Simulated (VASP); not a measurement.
# La3In (P1) in VASP: single point with r2SCAN

Aim: the single point of La3In with r2SCAN.

Program: VASP 6.6.1. These are calculated values, not measurements. Logs are shortened: lines on timing, memory, paths and dates and some standing lists are left out, and cuts for length are marked.

## (1) The structure

The typed cell holds 4 atoms: a = 5.181 Å, b = 5.217 Å, c = 5.058 Å, α = 90.30°, β = 88.48°, γ = 87.95°.

The cell was built by a generator and needn't be a form met in nature.

## (2) Single point, r2SCAN

File POSCAR:

```
La3In
1.0
    5.1792842800      0.0932654800      0.0682249500
    0.0932654800      5.2160851000     -0.0142278200
    0.0682249500     -0.0142278200      5.0572301900
La In
3 1
Direct
    0.9738020000      0.5106900000      0.5212660000
    0.4680130000      0.0121460000      0.5116970000
    0.5719470000      0.5155710000      0.9949100000
    0.9763400000      0.9804900000      0.9907170000
```

File INCAR.step1:

```
SYSTEM = La3In
PREC = Accurate
ENCUT = 520
ISMEAR = 1
SIGMA = 0.03
LREAL = .FALSE.
LASPH = .TRUE.
NELM = 100
NBANDS = 31
GGA = PE
ALGO = Normal
EDIFF = 1E-4
LWAVE = .TRUE.
LCHARG = .FALSE.
```

File INCAR.step2:

```
SYSTEM = La3In
PREC = Accurate
ENCUT = 520
EDIFF = 1E-6
ISMEAR = 1
SIGMA = 0.03
LREAL = .FALSE.
LASPH = .TRUE.
NELM = 100
ALGO = Normal
ISIF = 2
LWAVE = .FALSE.
LCHARG = .FALSE.
METAGGA = R2SCAN
LMIXTAU = .TRUE.
NBANDS = 31
ISTART = 1
```

File KPOINTS:

```
Automatic mesh
0
Gamma
  4 4 4
  0.5 0.5 0.5
```

Potentials or basis: VASP PAW PBE potentials, release 64 (La, In_d).

Launch:

```sh
> cat potpaw_PBE.64/La/POTCAR potpaw_PBE.64/In_d/POTCAR > POTCAR
> cp INCAR.step1 INCAR
> mpirun -np 1 vasp_std > vasp.out
> cp INCAR.step2 INCAR
> mpirun -np 1 vasp_std > vasp.out
```

OUTCAR:

```text
SYSTEM = La3In
   PREC = Accurate
   ENCUT = 520
   EDIFF = 1E-6
   ISMEAR = 1
   LREAL = .FALSE.
   LASPH = .TRUE.
   NELM = 100
   ISIF = 2
   METAGGA = R2SCAN
   ISTART = 1

 ion  position               nearest neighbor table
   1  0.974  0.511  0.521-   3 3.13   4 3.40   3 3.42   2 3.58   2 3.64   4 3.64   4 3.65   4 3.84

   2  0.468  0.012  0.512-   4 3.48   1 3.58   3 3.61   4 3.63   1 3.64   3 3.64   4 3.67   4 3.72

   3  0.572  0.516  0.995-   1 3.13   4 3.26   1 3.42   4 3.43   2 3.61   2 3.64
   4  0.976  0.980  0.991-   3 3.26   1 3.40   3 3.43   2 3.48   2 3.63   1 3.64   1 3.65   2 3.67
                             2 3.72   1 3.84

  LATTYP: Found a triclinic cell.
 ALAT       =     8.9090867077
 B/A-ratio  =     0.5677024530
 C/A-ratio  =     0.5855749771
 COS(alpha) =     0.0052984577
 COS(beta)  =     0.5677439214
 COS(gamma) =     0.5862748091

  Lattice vectors:

 A1 = (   5.1542437500,  -5.1370474400,   5.1396829600)
 A2 = (   0.0682249500,  -0.0142278200,   5.0572301900)
 A3 = (  -0.0932654800,  -5.2160851000,   0.0142278200)

Analysis of symmetry for initial positions (statically):
=====================================================================
 Subroutine PRICEL returns:
 Original cell was already a primitive cell.

 Routine SETGRP: Setting up the symmetry group for a
 triclinic supercell.

 Subroutine GETGRP returns: Found  1 space group operations
 (whereof  1 operations were pure point group operations)
 out of a pool of  2 trial point group operations.

The static configuration has the point symmetry C_1 .

Analysis of symmetry for dynamics (positions and initial velocities):
=====================================================================
 Subroutine PRICEL returns:
 Original cell was already a primitive cell.

 Routine SETGRP: Setting up the symmetry group for a
 triclinic supercell.

 Subroutine GETGRP returns: Found  1 space group operations
 (whereof  1 operations were pure point group operations)
 out of a pool of  2 trial point group operations.

The dynamic configuration has the point symmetry C_1 .

 Subroutine INISYM returns: Found  1 space group operations
 (whereof  1 operations are pure point group operations),
 and found     1 'primitive' translations

[... 97 lines left out ...]
   NELM   =    100;   NELMIN=  2; NELMDL=  0     # of ELM steps
   EDIFF  = 0.1E-05   stopping-criterion for ELM
   LREAL  =      F    real-space projection
   EDIFFG = 0.1E-04   stopping-criterion for IOM
   NSW    =      0    number of steps for IOM
   IBRION =     -1    ionic relax: 0-MD 1-quasi-New 2-CG
   NFREE  =      0    steps in history (QN), initial steepest desc. (CG)
   ISIF   =      2    stress and relaxation
   ISYM   =      2    0-nonsym 1-usesym 2-fastsym
   POTIM  = 0.5000    time-step for ionic-motion
   TEBEG  =    0.0;   TEEND  =   0.0 temperature during run
   PSTRESS=    0.0 pullay stress
   NELECT =      46.0000    total number of electrons
   NUPDOWN=      -1.0000    fix difference up-down
   EMIN   =  10.00;   EMAX   =-10.00  energy-range for DOS
   EFERMI =   0.00;   METHOD = LEGACY
   ISMEAR =     1;   SIGMA  =   0.03  broadening in eV -4-tet -1-fermi 0-gaus
   EFERMI_NEDOS =   21; number of points for ismear=-14 and -15
   IALGO  =     38    algorithm
   IMIX   =      4    mixing-type and parameters
     AMIX     =   0.40;   BMIX     =  1.00
     AMIX_MAG =   1.60;   BMIX_MAG =  1.00
  volume/ion in A,a.u.               =      34.14       230.38
  Fermi-wavevector in a.u.,A,eV,Ry     =   1.139092  2.152571 17.653969  1.297530
  Thomas-Fermi vector in A             =   2.275796
   LORBIT       =      0    0 simple, 1 ext, 2 COOP (PROOUT), +10 PAW based schemes
   METAGGA = R2SCAN    functional components
   LHFCALC =     F    Hartree Fock is set to
   AEXX    =    0.0000 exact exchange contribution
   IVDW    =     0    specifies the selected vdW correction
   LEPSILON=     F    determine dielectric tensor
   LRPA    =     F    only Hartree local field effects (RPA)
 non-spin polarized calculation
 Methfessel and Paxton  Order N= 1 SIGMA  =   0.03
  energy-cutoff  :      520.00
  volume of cell :      136.55
 maximum number of plane-waves:      3694
 NGX is ok and might be reduce to    40
   NGX = 19   NGY = 19   NGZ = 19

 number of electron      46.0000000 magnetization

 Free energy of the ion-electron system (eV)
  ---------------------------------------------------
  ext. energy  EPLUGINS =         0.00000000
  ---------------------------------------------------
  free energy    TOTEN  =      -113.09319545 eV

  energy without entropy =     -113.09262632  energy(sigma->0) =     -113.09300574

 E-fermi :   7.8308     XC(G=0): -10.3658

 val. band max:        7.8308244362   @ k =   0.3750   0.3750   0.1250
 cond. band min:       7.8313920011   @ k =  -0.1250   0.3750   0.3750
 fundamental gap:      0.0005675649
 Fermi energy:         7.8308463337

 k-point     1 :       0.1250    0.1250    0.1250
  band No.  band energies     occupation
      1     -26.3698      2.00000
      2     -26.1535      2.00000
      3     -25.9583      2.00000
      4     -10.4288      2.00000
      5     -10.0793      2.00000
      6      -9.9347      2.00000
[... 805 lines left out ...]
     30       9.6605      0.00000
     31       9.7752      0.00000

 [... further k-points ...]

------------------------ aborting loop because EDIFF is reached ----------------------------------------

  FORCE on cell =-STRESS in cart. coord.  units (eV):
  Direction    XX          YY          ZZ          XY          YZ          ZX
  --------------------------------------------------------------------------------------
  -------------------------------------------------------------------------------------
  Total       -0.8868464     -0.5189092     -1.2212624      0.1145047      0.3140723     -0.6857525
  in kB      -10.4052570     -6.0882969    -14.3289183      1.3434696      3.6849707     -8.0458481
  external PRESSURE =     -10.2741574 kB  Pullay stress =       0.0000000 kB

 VOLUME and BASIS-vectors are now :
 -----------------------------------------------------------------------------
  energy-cutoff  :      520.00
  volume of cell :      136.55
      direct lattice vectors                 reciprocal lattice vectors
     5.179284280  0.093265480  0.068224950     0.193173653 -0.003461149 -0.002615761
     0.093265480  5.216085100 -0.014227820    -0.003461149  0.191778149  0.000586234
     0.068224950 -0.014227820  5.057230190    -0.002615761  0.000586234  0.197773636

 POSITION                                       TOTAL-FORCE (eV/Angst)
 -----------------------------------------------------------------------------------
      5.12679      2.74721      2.69533         0.583827     -0.141042     -0.272582
      2.46002      0.09972      2.61953        -0.021812     -0.004772     -0.289360
      3.07824      2.72845      5.06317        -0.910772     -0.244777      0.266389
      5.21578      5.19128      5.06294         0.348757      0.390591      0.295553
 -----------------------------------------------------------------------------------
    total drift:                                0.001391      0.003231      0.002447

  FREE ENERGIE OF THE ION-ELECTRON SYSTEM (eV)
  ---------------------------------------------------
  free  energy   TOTEN  =      -113.0931954502 eV

  energy  without entropy=     -113.0926263156  energy(sigma->0) =     -113.09300574
```

It took 7.4 min on 1 thread of Intel Xeon Platinum 8488C (Sapphire Rapids), shared host; peak memory 0.34 GiB.

What came out:

```
Free energy            : -113.0932 eV
Pressure               : -1.0 GPa
Largest force          : 0.980 eV/Å
Band gap on the k mesh : none (metal or under the smearing width)
```

Forces on the atoms (eV/Å):
```
La   0.584 -0.141 -0.273
La  -0.022 -0.005 -0.289
La  -0.911 -0.245  0.266
In   0.349  0.391  0.296
```

Caveat: the PAW data sets were made with another functional, which shifts forces and pressure a little. The run has no spin-orbit coupling, so splittings on La are missing.
